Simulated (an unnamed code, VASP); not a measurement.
## Cross-check of BiN between VASP and the unnamed code

Wanted: the spread between two codes on one cell, functional and k mesh. The cell is invented: As first built, before any earlier steps moved the atoms (in the runner's words): it takes the LuN structure with some of its atoms replaced by other elements, volume scaled by an estimate. It may not be a known or stable phase. The cell is taken from a series of VASP runs on this material, whose earlier steps may have relaxed, scaled or displaced it; both programs get it as it stands. Other levels of theory on this material are compared in a session of their own.

Program: the unnamed code. Level of theory: plane waves, with VASP 6.6.1 beside it; band structure at PBEsol, band structure at PBE, spin-orbit coupling and band structure at r2SCAN, spin-orbit coupling. Results are calculated unless marked as measured.

**1. The starting structure**

Symmetry: Fm-3m, No. 225, cubic system. Conventional cell: a = 5.148 Å, b = 5.148 Å, c = 5.148 Å, α = 90.00°, β = 90.00°, γ = 90.00°. Nearest to Bi lie 6 N at 2.57 Å. Nearest to N lie 6 Bi at 2.57 Å. As first built, before any earlier steps moved the atoms (in the runner's words): sites of the LuN structure (space group 225) filled with other elements, volume scaled by an estimate. Farther neighbours and most contacts between anions are not listed.

**2. The unnamed code: band structure, PBEsol**

The unnamed code runs on its default PAW (the set named soft_2) files.

The same path points are solved in both programs, so levels can be compared one by one.

input.yaml reads:

```yaml
crystal:
  lattice:
    - [0.0, 2.5738746944, 2.5738746944]
    - [2.5738746944, 0.0, 2.5738746944]
    - [2.5738746944, 2.5738746944, 0.0]
  atoms:
    - { symbol: Bi, position: [0.0, 0.0, 0.0] }
    - { symbol: "N", position: [0.5, 0.5, 0.5] }
hamiltonian:
  xc: pbesol
  pseudopotentials: { kind: paw }
kpoints:
  mp_grid: { grid: [5, 5, 5] }
  band_path:
    path:
      - [0.0, 0.0, 0.0]
      - [0.16667, 0.0, 0.16667]
      - [0.33333, 0.0, 0.33333]
      - [0.5, 0.0, 0.5]
      - [0.5, 0.08333, 0.58333]
      - [0.5, 0.18333, 0.68333]
      - [0.5, 0.25, 0.75]
      - [0.45, 0.3, 0.75]
      - [0.40833, 0.34167, 0.75]
      - [0.35, 0.35, 0.7]
      - [0.225, 0.225, 0.45]
      - [0.075, 0.075, 0.15]
      - [0.03333, 0.03333, 0.03333]
      - [0.23333, 0.23333, 0.23333]
      - [0.4, 0.4, 0.4]
      - [0.51667, 0.46667, 0.51667]
      - [0.55833, 0.38333, 0.55833]
      - [0.60833, 0.28333, 0.60833]
      - [0.60833, 0.25, 0.64167]
      - [0.55833, 0.25, 0.69167]
      - [0.51667, 0.25, 0.73333]
      - [0.5, 0.3, 0.7]
      - [0.5, 0.38333, 0.61667]
      - [0.5, 0.45, 0.55]
      - [0.5, 0.48333, 0.51667]
      - [0.475, 0.475, 0.55]
      - [0.425, 0.425, 0.65]
      - [0.38333, 0.38333, 0.73333]
      - [0.59167, 0.18333, 0.59167]
      - [0.55, 0.1, 0.55]
      - [0.5, 0.0, 0.5]
    npoints: 1
scf:
  occupations: { method: gaussian, width: 0.02 }
  n_extra_bands: 7
output:
  forces: true
  stress: true
  eigenvalues: true
```

Launch:

```sh
$ dft run input.yaml --threads 2 --pin off --max-ram 4608MiB --backend cpu --events-out ev --progress --plain --runs-dir out
```

Numbers of over 12 decimals in the logs are rounded to 6 here.

Log:

```text
scf.n_extra_bands = 7 over 10 filled bands (N_el = 20.0): the run solves 17 bands
Engine: dft, aarch64-unknown-linux-gnu
Pseudopotentials: kind: paw
Pseudopotential: Bi, paw, valence charge 15, recommended cutoff 420 eV (normal), Bi.paw
Pseudopotential: N, paw, valence charge 5, recommended cutoff 420 eV (normal), N.paw
Functional definition: PBEsol
  exchange = pbesol_x
  correlation = pbesol_c
Crystal: 2 atoms, lattice volume = 34.103 Å³
Basis set: ecut = 420 eV, 645 PW (Γ), exchange–correlation on 50×50×50 points (8 copies of the dense FFT grid, shifted against one another)
Bands: 17, of which v1, the nominal top of the filled ones, is band 10 counted from 1 (9 counted from 0)
Symmetry: 48 space group operations
Space group: Fm-3m (ITA 225), of the structure as read, at distance tolerance 3.2e-5 Å
k-points: 10 of 125
Non-local potential: Bi, projectors of the file, l = 0: 2, l = 1: 2, l = 2: 2, l = 3: 2
Non-local potential: N, projectors of the file, l = 0: 2, l = 1: 2, l = 2: 1
PAW form: soft (Blöchl's): semilocal exchange-correlation on the pseudo side does not see the compensation charge
PAW frozen core: Bi, regenerated for the run's functional, and the local potential with it (the file was generated under x = pbe(κ = 0.804, μ = 0.219515), c = pbe(β = 0.066725))
PAW frozen core: N, regenerated for the run's functional, and the local potential with it (the file was generated under x = pbe(κ = 0.804, μ = 0.219515), c = pbe(β = 0.066725))
PAW one-centre angular grid: Bi, 590 points (default); XC on 64 Gauss nodes
PAW one-centre angular grid: N, 110 points (default); XC on 64 Gauss nodes
Initial density: superposition of atomic densities (neutral atoms: chi_scale 0, normalization atom), corrected by the library's trained network
Initial wavefunctions: pseudopotential atomic-orbital guess
Functional: x = pbesol(κ = 0.804, μ = 0.123457), c = pbesol(β = 0.046)
SCF iter   1: F=—  HF=-12619.247715 eV  |F-HF|=—  |Δ(HF+E_count)|=         —  Δρ=1.83e-2  dr2=1.44e-1  ethr=1.77e-3  ⟨swp⟩=5.9  Hψ=832  notcnv=0
preconditioner: auto → none  [insulator: Δε(μ)=0.641 eV  Ē_g=23.233 eV  σ=0.020 eV  W_gap=1.00  n_scr=14 (ndim 8)  ℏωp=28.4 eV  f_vac=0.000  D(μ)=0.00/eV (n_scr^D=0)  ε∞_Penn≈2.5]
SCF iter   2: F=—  HF=-12619.222674 eV  |F-HF|=—  |Δ(HF+E_count)|=   2.50e-2  Δρ=8.00e-3  dr2=3.06e-2  ethr=7.21e-4  ⟨swp⟩=1.8  Hψ=275  notcnv=0  defer=3
SCF iter   3: F=—  HF=-12619.216438 eV  |F-HF|=—  |Δ(HF+E_count)|=   6.24e-3  Δρ=7.69e-4  dr2=1.64e-4  ethr=1.53e-4  ⟨swp⟩=2.1  Hψ=206  notcnv=0  defer=20
SCF iter   4: F=—  HF=-12619.216480 eV  |F-HF|=—  |Δ(HF+E_count)|=   4.23e-5  Δρ=1.14e-4  dr2=3.60e-6  ethr=8.22e-7  ⟨swp⟩=2.4  Hψ=190  notcnv=0  defer=25
SCF iter   5: F=—  HF=-12619.216552 eV  |F-HF|=—  |Δ(HF+E_count)|=   7.18e-5  Δρ=2.39e-5  dr2=1.03e-7  ethr=1.80e-8  ⟨swp⟩=2.0  Hψ=233  notcnv=0  defer=25
SCF iter   6: F=-12619.216552 eV  HF=-12619.216552 eV  |F-HF|=6.92e-9  |Δ(HF+E_count)|=   3.35e-8  Δρ=5.35e-6  dr2=6.75e-9  ethr=5.00e-10  ⟨swp⟩=9.9  Hψ=878  notcnv=0
SCF 1 converged in 6 iterations: F = -12619.216552 eV  dr2 = 6.75e-9
  greatest PAW one-centre occupation: 0.990 electrons in one spin orbital (limit 2), on the Bi atom at site 0 (counted from 0), in its partial waves of l = 2
NSCF: frozen V_eff on 31 k-points
SCF converged after 6 iterations
Free energy (F): -12619.216552 eV
Harris-Foulkes:  -12619.216552 eV  (|F-HF|=6.92e-9)
Internal energy: -12619.216552 eV  (E = F + TS)
E sigma→0 (E₀):  -12619.216552 eV
Fermi energy:    12.982723 eV
--- Per-component energies (eV) ---
  E_band       = -41.365679
  E_kinetic    = 426.134533
  E_local      = -1415.303172  (includes V_loc(G=0)·N_el)
  E_nonlocal   = 611.109905
  E_hartree    = 430.943216
  E_xc         = -209.719467
  E_vxc        = -219.862682  (∫ρ·V_xc dr)
  E_paw        = -10630.741047  (= ΣΔE_a)
  E_vpaw       = -305.327238  (= ΣTr[D̂ρ^β])
  E_aug_tail   = -0.000377  (compensation charges beyond the density's cutoff)
  E_ewald      = -1831.757994
  E_core_change = 0.117851  (= ΣΔE_core)
  E_smearing   = -0.000000  (= −TS)
  E_closure    = 0.000000  (closes the sum)
  Σ components = -12619.216552   (vs F -12619.216552, Δ=0.00e0)
--- Forces (eV/Å), atoms counted from 1 ---
  atom   1  Bi    -0.00000000     0.00000000    -0.00000000
  atom   2  N      0.00000000    -0.00000000     0.00000000
  max |Σ_I F_I| component: 1.45e-29 eV/Å
--- Stress (GPa, compression-positive) ---
       -5.586095      -0.000000      -0.000000
        0.000000      -5.586095       0.000000
       -0.000000      -0.000000      -5.586095
  P = ⅓ Tr σ = -5.5861 GPa (-55.861 kbar)
--- Band table (eV; the first three rows and the last of 10) ---
  k-point 0: bands = [... 6 lower, 5.3761, 10.5169, 10.5169, 10.5169, 18.8190, 18.8190, 18.8190, 21.5580, ... 3 higher]
  k-point 1: bands = [... 6 lower, 4.1524, 10.6693, 10.6693, 11.1488, 15.7872, 17.2483, 17.2483, 20.4877, ... 3 higher]
  k-point 2: bands = [... 6 lower, 1.8283, 11.0204, 11.0204, 11.7063, 13.5463, 15.4154, 15.4154, 21.2480, ... 3 higher]
  k-point 9: bands = [... 6 lower, 2.4184, 7.7492, 7.7695, 11.6520, 14.8717, 16.9191, 17.0761, 21.7180, ... 3 higher]
```

Elapsed: 1.2 s, on 2 threads of Arm Neoverse N1, shared host; peak memory 0.27 GiB; 1.9 s of CPU time.

**3. VASP: band structure, PBEsol**

The same cell, functional, mesh and smearing now go to VASP, with its own data sets and cutoff.

Lines of VASP's logs that name or quote its potential files are left out.

INCAR reads:

```
SYSTEM = BiN
PREC = Accurate
ENCUT = 520
EDIFF = 1E-06
NELM = 100
ISMEAR = 0
SIGMA = 0.02
LREAL = .FALSE.
ALGO = Normal
GGA = PS
LORBIT = 11
LWAVE = .FALSE.
LCHARG = .FALSE.
KPAR = 4
```

POSCAR reads:

```
BiN
1.0
    0.0000000000      2.5738746944      2.5738746944
    2.5738746944      0.0000000000      2.5738746944
    2.5738746944      2.5738746944      0.0000000000
Bi N
1 1
Direct
    0.0000000000      0.0000000000      0.0000000000
    0.5000000000      0.5000000000      0.5000000000
```

KPOINTS reads:

```
Automatic mesh
0
Gamma
5 5 5
0 0 0
```

KPOINTS_OPT reads:

```
Line mode
16
Line-mode
Reciprocal
  0.00000000   0.00000000   0.00000000 GAMMA
  0.50000000   0.00000000   0.50000000 X

  0.50000000   0.00000000   0.50000000 X
  0.50000000   0.25000000   0.75000000 W

  0.50000000   0.25000000   0.75000000 W
  0.37500000   0.37500000   0.75000000 K

  0.37500000   0.37500000   0.75000000 K
  0.00000000   0.00000000   0.00000000 GAMMA

  0.00000000   0.00000000   0.00000000 GAMMA
  0.50000000   0.50000000   0.50000000 L

  0.50000000   0.50000000   0.50000000 L
  0.62500000   0.25000000   0.62500000 U

  0.62500000   0.25000000   0.62500000 U
  0.50000000   0.25000000   0.75000000 W

  0.50000000   0.25000000   0.75000000 W
  0.50000000   0.50000000   0.50000000 L

  0.50000000   0.50000000   0.50000000 L
  0.37500000   0.37500000   0.75000000 K

  0.62500000   0.25000000   0.62500000 U
  0.50000000   0.00000000   0.50000000 X
```

The projector-augmented-wave data sets are Bi_d and N (PBE family, release 64).

Launch:

```sh
$ mpirun -np 4 vasp_std
```

Log:

```text
[banner, memory and clock lines left out]
running    4 mpi-ranks, on    1 nodes
 distrk:  each k-point on    1 cores,    4 groups
 distr:  one band on    1 cores,    1 groups

 POSCAR found type information on POSCAR BiN
 POSCAR found :  2 types and       2 ions
|                                                                             |
|               ----> ADVICE to this user running VASP <----                  |
|                                                                             |
|     You enforced a specific xc type in the INCAR file but a different       |
|     [... a line on the potential file left out ...]
|     I HOPE YOU KNOW WHAT YOU ARE DOING!                                     |
|                                                                             |

 LDA part: xc-table for (Slater+PW92), standard interpolation
 POSCAR, INCAR and KPOINTS ok, starting setup
 FFT: planning ... GRIDC
 FFT: planning ... GRID_SOFT
 FFT: planning ... GRID
 WAVECAR not read
 entering main loop
       N       E                     dE             d eps       ncg     rms          rms(c)
DAV:   1     0.159671409244E+03    0.15967E+03   -0.10836E+04   280   0.178E+03
DAV:   2    -0.132669066545E+01   -0.16100E+03   -0.15758E+03   340   0.428E+02
DAV:   3    -0.131163888633E+02   -0.11790E+02   -0.11004E+02   328   0.109E+02
DAV:   4    -0.134175965040E+02   -0.30121E+00   -0.30115E+00   340   0.203E+01
DAV:   5    -0.134257394566E+02   -0.81430E-02   -0.81429E-02   376   0.280E+00    0.749E+00
DAV:   6    -0.119388943830E+02    0.14868E+01   -0.16749E+01   400   0.256E+01    0.425E+00
DAV:   7    -0.116742056512E+02    0.26469E+00   -0.17326E+00   314   0.786E+00    0.159E+00
DAV:   8    -0.116845036079E+02   -0.10298E-01   -0.37456E-01   304   0.460E+00    0.157E+00
DAV:   9    -0.116583978597E+02    0.26106E-01   -0.97344E-02   286   0.199E+00    0.263E-01
DAV:  10    -0.116587141166E+02   -0.31626E-03   -0.32466E-03   316   0.427E-01    0.733E-02
DAV:  11    -0.116587386154E+02   -0.24499E-04   -0.12008E-04   304   0.700E-02    0.367E-02
DAV:  12    -0.116587308905E+02    0.77250E-05   -0.22118E-05   298   0.418E-02    0.150E-02
DAV:  13    -0.116587299681E+02    0.92242E-06   -0.26550E-06   236   0.180E-02
   1 F= -.11658730E+02 E0= -.11658730E+02  d E =-.984057E-30
 Start KPOINTS_OPT (optional k-point list driver)
k-point batch [1-10\160]
       N       E                     dE             ncg
DAV:   1     0.628785524436E+03   -0.90896E+03      280
DAV:   2    -0.105371957145E+04   -0.16825E+04      280
DAV:   3    -0.120188246331E+04   -0.14816E+03      382
DAV:   4    -0.120462661214E+04   -0.27441E+01      300
DAV:   5    -0.120470385257E+04   -0.77240E-01      364
DAV:   6    -0.120470695582E+04   -0.31033E-02      354
DAV:   7    -0.120470698247E+04   -0.26649E-04      364
DAV:   8    -0.120470698295E+04   -0.48425E-06      208
[...]
k-point batch [151-160\160]
       N       E                     dE             ncg
DAV:   1     0.340938067912E+03   -0.75318E+04      286
DAV:   2    -0.122820152778E+04   -0.15691E+04      346
DAV:   3    -0.132024055019E+04   -0.92039E+02      310
DAV:   4    -0.132218421796E+04   -0.19437E+01      312
DAV:   5    -0.132225259163E+04   -0.68374E-01      342
DAV:   6    -0.132225602919E+04   -0.34376E-02      366
DAV:   7    -0.132225604939E+04   -0.20203E-04      326
DAV:   8    -0.132225604965E+04   -0.26119E-06      158
```

Parts of OUTCAR (step 3):

```text
ion  position               nearest neighbor table
   1  0.000  0.000  0.000-   2 2.57   2 2.57   2 2.57   2 2.57   2 2.57   2 2.57
   2  0.500  0.500  0.500-   1 2.57   1 2.57   1 2.57   1 2.57   1 2.57   1 2.57

  LATTYP: Found a face centered cubic cell.
 ALAT       =     5.1477493888

 Subroutine GETGRP returns: Found 48 space group operations
 (whereof 48 operations were pure point group operations)

The static configuration has the point symmetry O_h .

 Found     10 irreducible k-points:

   k-points           NKPTS =     10   k-points in BZ     NKDIM =     10   number of bands    NBANDS=     14

   dimension x,y,z NGX =    28 NGY =   28 NGZ =   28
   dimension x,y,z NGXF=    56 NGYF=   56 NGZF=   56

   ENCUT  =  520.0 eV  38.22 Ry    6.18 a.u.   6.77  6.77  6.77*2*pi/ulx,y,z

   NELECT =      20.0000    total number of electrons

 k-points in reciprocal lattice and weights: Automatic mesh
   0.00000000  0.00000000  0.00000000       0.008
   0.20000000  0.00000000  0.00000000       0.064
   0.40000000  0.00000000  0.00000000       0.064
   0.20000000  0.20000000  0.00000000       0.048
   0.40000000  0.20000000  0.00000000       0.192
  -0.40000000  0.20000000  0.00000000       0.192
  -0.20000000  0.20000000  0.00000000       0.096
   0.40000000  0.40000000  0.00000000       0.048
  -0.40000000  0.40000000  0.00000000       0.096
  -0.40000000  0.40000000  0.20000000       0.192

 average (electrostatic) potential at core
       1-102.3240       2 -59.9935

 E-fermi :   8.5640

 k-point     1 :       0.0000    0.0000    0.0000
  band No.  band energies     occupation
    ...
      6      -7.7694      2.00000
      7       1.2292      2.00000
      8       6.3819      2.00000
      9       6.3819      2.00000
     10       6.3819      2.00000
     11      14.6774      0.00000
     12      14.6774      0.00000
     13      14.6774      0.00000
     14      17.4398      0.00000

 k-point     2 :       0.2000    0.0000    0.0000
  band No.  band energies     occupation
    ...
      6      -7.1976      2.00000
      7       0.0067      2.00000
      8       6.5343      2.00000
      9       6.5343      2.00000
     10       7.0114      2.00000
     11      11.6450      0.00000
     12      13.1067      0.00000
     13      13.1067      0.00000
     14      16.3560      0.00000

 k-point     3 :       0.4000    0.0000    0.0000
  band No.  band energies     occupation
    ...
      6      -5.6940      2.00000
      7      -2.3192      2.00000
      8       6.8851      2.00000
      9       6.8851      2.00000
     10       7.5680      2.00000
     11       9.4016      0.00000
     12      11.2738      0.00000
     13      11.2738      0.00000
     14      17.1128      0.00000

  Total       -1.1804338     -1.1804338     -1.1804338     -0.0000000      0.0000000      0.0000000
  in kB      -55.4574653    -55.4574653    -55.4574653     -0.0000000      0.0000000      0.0000000
  external PRESSURE =     -55.4574653 kB  Pullay stress =       0.0000000 kB

  energy-cutoff  :      520.00
  volume of cell :       34.10
      direct lattice vectors                 reciprocal lattice vectors
     0.000000000  2.573874694  2.573874694    -0.194259651  0.194259651  0.194259651
     2.573874694  0.000000000  2.573874694     0.194259651 -0.194259651  0.194259651
     2.573874694  2.573874694  0.000000000     0.194259651  0.194259651 -0.194259651

 POSITION                                       TOTAL-FORCE (eV/Angst)
 -----------------------------------------------------------------------------------
      0.00000      0.00000      0.00000         0.000000      0.000000      0.000000
      2.57387      2.57387      2.57387        -0.000000     -0.000000     -0.000000
 -----------------------------------------------------------------------------------
    total drift:                                0.000000      0.000000      0.000000

  FREE ENERGIE OF THE ION-ELECTRON SYSTEM (eV)
  ---------------------------------------------------
  free  energy   TOTEN  =       -11.6587299681 eV

  energy  without entropy=      -11.6587299681  energy(sigma->0) =      -11.65872997

 total charge
# of ion       s       p       d       tot
------------------------------------------
    1        1.613   0.999   9.993  12.604
    2        1.306   2.200   0.000   3.505
--------------------------------------------------
tot          2.918   3.198   9.993  16.110

[... 3 further parts left out ...]
```

Off the labelled points, the distance between valence and conduction band changes from one point of the path to the next by more than its own size. This is read as a crossing, and the least sampled distance of 0.07 eV as a residue of the sampling; a gap narrower than this sampling can resolve is not excluded. At this level the cell is under a tension of 5.5 GPa, so at these settings it is away from equilibrium.

**4. Differences**

Known differences besides the potentials themselves: the cutoff is 420 eV in the unnamed code and 520 eV in VASP; the unnamed code makes its cores anew for this functional, VASP keeps those of its PBE data sets; VASP leaves aspherical gradient terms in its spheres out (LASPH is not set), the unnamed code keeps them. Total energies have different zeros and are not compared.

Compared:

```csv
quantity,unnamed code,VASP,difference
pressure (GPa),-5.59,-5.55,-0.04
pressure without the unnamed code's Pulay correction (GPa),-5.88,-5.55,-0.34
gap over the path points (eV),0.077,0.070,+0.007
```

Levels at points of the path, from each program's valence-band top (eV; 4 filled, then empty):

```csv
k (reciprocal lattice),unnamed code,VASP
0.000 0.000 0.000,-7.18 -2.04 -2.04 -2.04 6.26 6.26,-7.19 -2.04 -2.04 -2.04 6.26 6.26
0.167 0.000 0.167,-8.08 -2.50 -2.50 -0.72 2.66 5.59,-8.09 -2.50 -2.50 -0.72 2.65 5.58
0.333 0.000 0.333,-8.98 -3.80 -3.42 -3.42 3.55 5.16,-8.99 -3.80 -3.42 -3.42 3.55 5.17
0.500 0.000 0.500,-8.82 -6.62 -3.86 -3.86 4.67 4.94,-8.84 -6.62 -3.86 -3.86 4.67 4.94
0.500 0.083 0.583,-9.17 -6.47 -4.11 -3.19 4.47 4.87,-9.19 -6.47 -4.11 -3.18 4.47 4.87
0.500 0.183 0.683,-9.86 -5.94 -4.85 -1.34 3.16 4.38,-9.88 -5.94 -4.85 -1.34 3.16 4.38
0.500 0.250 0.750,-10.04 -5.43 -5.43 -0.53 2.31 4.49,-10.06 -5.42 -5.42 -0.53 2.30 4.49
0.450 0.300 0.750,-10.05 -5.77 -4.73 -1.09 2.72 4.46,-10.07 -5.77 -4.73 -1.09 2.72 4.46
0.408 0.342 0.750,-10.07 -5.93 -3.83 -2.06 3.17 4.65,-10.09 -5.93 -3.83 -2.06 3.17 4.65
0.350 0.350 0.700,-10.35 -5.71 -2.88 -2.38 2.82 4.44,-10.37 -5.71 -2.87 -2.39 2.82 4.44
```

Among the levels compared at these points, filled levels agree within 18 meV and empty ones within 8 meV. The unnamed code's pressure holds a Pulay correction of 0.30 GPa; VASP's holds none.

[end of part 1 of 2]

[Lines on the potential files, build, host, timing and source positions are cut from VASP's logs without a mark.]

[Logs are printed without paths, hosts, clocks, repeated set-up lines and the standing remarks that a program may print on its own settings, such as how far it seeks lower states.]

[Hosts, paths, dates, database ids (printed as entryN), source tags and the programs' standing remarks are cut or masked in the printed files.]
